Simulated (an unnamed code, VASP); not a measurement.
# Sb (antimonene bilayer, AA): VASP beside the unnamed code, part 2 of 2

One calculation is typed for both programs; each brings its own data sets. How far apart do they land? The cell is taken from a series of runs on this material, whose earlier steps may have relaxed, scaled, displaced or heated it; both programs get it as it stands.

VASP 6.6.1 and the unnamed code.

So far: Starting point; the unnamed code: single point, PBE with D3(BJ); VASP: single point, PBE with D3(BJ); Differences.

## 5. The unnamed code: single point, PBE, spin-orbit coupling

Level of this step: the unnamed code beside VASP: Kohn-Sham DFT, plane waves, PBE, spin-orbit coupling (unnamed code).

A single point takes one fixed geometry, so differences don't come from the geometry; what else differs is listed under the comparison.

The cell is taken from a series of runs on this material, whose earlier steps may have relaxed, scaled, displaced or heated it; both programs get it as it stands.

Contents of input.yaml:

```yaml
crystal:
  lattice:
    - [4.0805423759, 0.0, 0.0]
    - [-2.040271188, 3.5338533588, 0.0]
    - [0.0, 0.0, 24.2731018823]
  atoms:
    - { symbol: Sb, position: [0.6666666667, 0.3333333333, 0.3707807945] }
    - { symbol: Sb, position: [0.3333333333, 0.6666666667, 0.4387937203] }
    - { symbol: Sb, position: [0.6666666667, 0.3333333333, 0.5612062797] }
    - { symbol: Sb, position: [0.3333333333, 0.6666666667, 0.6292192055] }
kpoints:
  mp_grid: { grid: [12, 12, 1] }
  band_path:
    path: [[0, 0, 0], [0.5, 0, 0], [0.33333333, 0.33333333, 0], [0, 0, 0]]
    npoints: 16
hamiltonian:
  xc: pbe
  pseudopotentials: { kind: paw_fr, paw: { folder: soft_1 } }
magnetization:
  noncollinear: true
  spin_orbit: true
scf:
  occupations: { method: fermi_dirac, width: 0.05 }
  convergence: { dr2_threshold: 1.0e-09 }
efield:
  axis: 3
  dipole_correction: true
  ramp_position: 0.97
  ramp_width: 0.06
  amplitude: 0
output:
  write_potential: true
  write_density: true
  volumetric_format: npy
```

Started as:

```
$ dft run input.yaml --threads 4 --pin off --max-ram 6144MiB --backend cpu --events-out ev --progress --plain --runs-dir out
```

Numbers of over 12 decimals in the logs are rounded to 6 here.

Output:

```text
[...]
non-collinear run that drives no moment, with spin-orbit: no starting moment large enough to seed its density (crystal.atoms[].spin), no starting occupations that ask for one, no magnetisation constraint and no magnetic field, so the semilocal B_xc is pinned to zero
Crystal: 4 atoms, lattice volume = 350.019 Å³
[...]
k-point 1: bands = [... 56 lower, 0.1512, 0.1512, 0.7210, 0.7210, 2.1515, 2.1515, 2.5094, 2.5094, ... 8 higher]
  k-point 2: bands = [... 56 lower, -0.2895, -0.2895, 0.5070, 0.5070, 1.7653, 1.7653, 2.3265, 2.3265, ... 8 higher]
  k-point 18: bands = [... 56 lower, -1.2996, -1.2996, -1.1166, -1.1166, 0.8708, 0.8708, 2.1957, 2.1957, ... 8 higher]
[key lines of the parts left out:]
SCF converged after 11 iterations
Magnetization: |M| = 0.0000 μB,  M = (+0.0000, +0.0000, +0.0000) μB
Free energy (F): -25947.630095 eV
Fermi energy:    0.830708 eV
Dipole field:    D = 0.000005 V/Å  (p = 0.000009 e·Å, saw-weighted, corrected)
Work function:   Φ+ = 4.1444 eV   Φ− = 4.1445 eV
```

Wall time 74 s (4 threads of Intel Xeon Platinum 8259CL at 2.50GHz (Skylake/Cascade Lake), shared host); peak memory 2.3 GiB.

## 6. VASP: single point, PBE, spin-orbit coupling

The same cell, functional, mesh and smearing now go to VASP, with its own data sets.

Contents of INCAR:

```
SYSTEM = Sb
PREC = Accurate
ENCUT = 400
EDIFF = 1E-06
NELM = 200
ISMEAR = -1
SIGMA = 0.05
LREAL = .FALSE.
ALGO = Normal
GGA = PE
LNONCOLLINEAR = .TRUE.
MAGMOM = 0 0 0 0 0 0 0 0 0 0 0 0
NBANDS = 32
GGA_COMPAT = .FALSE.
LASPH = .TRUE.
LSORBIT = .TRUE.
LORBIT = 11
LWAVE = .FALSE.
LCHARG = .FALSE.
ISIF = 2
LDIPOL = .TRUE.
IDIPOL = 3
DIPOL = 0.5 0.5 0.5
LVHAR = .TRUE.
EFERMI = MIDGAP
NELMDL = -8
KPAR = 2
```

Contents of POSCAR:

```
Sb
1.0
    4.0805423759      0.0000000000      0.0000000000
   -2.0402711880      3.5338533588      0.0000000000
    0.0000000000      0.0000000000     24.2731018823
Sb
4
Direct
    0.6666666667      0.3333333333      0.3707807945
    0.3333333334      0.6666666666      0.4387937203
    0.6666666667      0.3333333333      0.5612062797
    0.3333333334      0.6666666666      0.6292192055
```

Contents of KPOINTS:

```
Automatic mesh
0
Gamma
12 12 1
0 0 0
```

Potentials, in the order of the species: Sb (PBE family, release 64).

Started as:

```
$ mpirun -np 2 vasp_ncl
```

Output:

```text
[... set-up lines as in an earlier step ...]
 entering main loop
       N       E                     dE             d eps       ncg     rms          rms(c)
DAV:   1     0.104666710891E+03    0.10467E+03   -0.49466E+03  1216   0.702E+02
DAV:   2    -0.456311250882E+01   -0.10923E+03   -0.10523E+03  1720   0.139E+02
DAV:   3    -0.161542289131E+02   -0.11591E+02   -0.11411E+02  1520   0.492E+01
DAV:   4    -0.165363544547E+02   -0.38213E+00   -0.38088E+00  1632   0.106E+01
[...]
DAV:  24    -0.164708238123E+02   -0.12651E-05   -0.22286E-08   808   0.347E-04    0.669E-05
DAV:  25    -0.164708251023E+02   -0.12900E-05   -0.57986E-08   968   0.416E-04    0.305E-05
DAV:  26    -0.164708254402E+02   -0.33788E-06   -0.13528E-08   848   0.225E-04
   1 F= -.16470825E+02 E0= -.16469050E+02  d E =-.355161E-02  mag=    -0.0000    -0.0000     0.0000
```

Parts of OUTCAR (step 6):

```text
  Total        1.4936162      1.4936162      1.0582146     -0.0000000      0.0000000      0.0000000
  in kB        6.8368790      6.8368790      4.8438715     -0.0000000      0.0000000      0.0000000
  external PRESSURE =       6.1725432 kB  Pullay stress =       0.0000000 kB

 POSITION                                       TOTAL-FORCE (eV/Angst)
 -----------------------------------------------------------------------------------
      2.04027      1.17795      9.00000        -0.000000      0.000000     -0.187308
      0.00000      2.35590     10.65088        -0.000000      0.000000      0.035730
      2.04027      1.17795     13.62222        -0.000000     -0.000000     -0.035730
      0.00000      2.35590     15.27310         0.000000     -0.000000      0.187308
 -----------------------------------------------------------------------------------
    total drift:                               -0.000000      0.000000     -0.000000

  FREE ENERGIE OF THE ION-ELECTRON SYSTEM (eV)
  ---------------------------------------------------
  free  energy   TOTEN  =       -16.4708254402 eV

  energy  without entropy=      -16.4672738296  energy(sigma->0) =      -16.46904963

 magnetization (x)
# of ion       s       p       d       tot
------------------------------------------
    1       -0.000  -0.000  -0.000  -0.000
    2       -0.000   0.000  -0.000  -0.000
    3       -0.000   0.000  -0.000  -0.000
    4        0.000  -0.000  -0.000  -0.000
--------------------------------------------------
tot         -0.000  -0.000  -0.000  -0.000

 magnetization (y)
# of ion       s       p       d       tot
------------------------------------------
    1       -0.000   0.000   0.000  -0.000
    2        0.000   0.000   0.000   0.000
    3        0.000   0.000   0.000   0.000
    4        0.000   0.000   0.000   0.000
--------------------------------------------------
tot          0.000   0.000   0.000   0.000

 magnetization (z)
# of ion       s       p       d       tot
------------------------------------------
    1        0.000   0.000   0.000   0.000
    2        0.000   0.000   0.000   0.000
    3        0.000   0.000   0.000   0.000
    4        0.000   0.000   0.000   0.000
--------------------------------------------------
tot          0.000   0.000   0.000   0.000

[... 1 part as in an earlier step ...]

[... 2 further parts left out ...]
[key lines of the parts left out:]
E-fermi :  -0.2104
```

## 7. Side by side

What differs besides the data sets and the points named for the pairs above, as far as they apply: spin-orbit coupling enters by fully relativistic files in the unnamed code and inside the spheres in VASP; the data sets hold 60 valence electrons in the unnamed code (on its PAW fully relativistic soft_1 files) and 20 in VASP. Total energies have different zeros and are not compared.

The two programs side by side:

```tsv
quantity	unnamed code	VASP	difference
gap on the k mesh (eV)	0.150	0.145	+0.005
```

A gap on the mesh is an upper bound, since the band edges may lie between its points. Where the cell holds vacuum, a pressure given here is an average over it and none of the material.

## 8. Summary of results

```
difference in gap on the k mesh (single point, PBE with D3(BJ))          : 0.011 eV
difference in gap on the k mesh (single point, PBE, spin-orbit coupling) : 0.0048 eV
```

The difference in gap on the k mesh is 0.011 eV (single point, PBE with D3(BJ)), within the 0.08 eV picked in this series as the mark of a large difference. The data sets hold unlike numbers of valence electrons (60 in the unnamed code and 20 in VASP), so part of the differences may come from the potentials. Such differences can come from data sets, numerical settings and the points named under the comparisons, not from the functional's error against experiment.

[Lines on the potential files, build, host, timing and source positions are cut from VASP's logs without a mark.]

[Logs are printed without paths, hosts, clocks, repeated set-up lines and the standing remarks that a program may print on its own settings, such as how far it seeks lower states.]

[Hosts, paths, dates, database ids (printed as entryN), source tags and the programs' standing remarks are cut or masked in the printed files.]

[VASP runs that did not converge can be left out without a line of their own.]
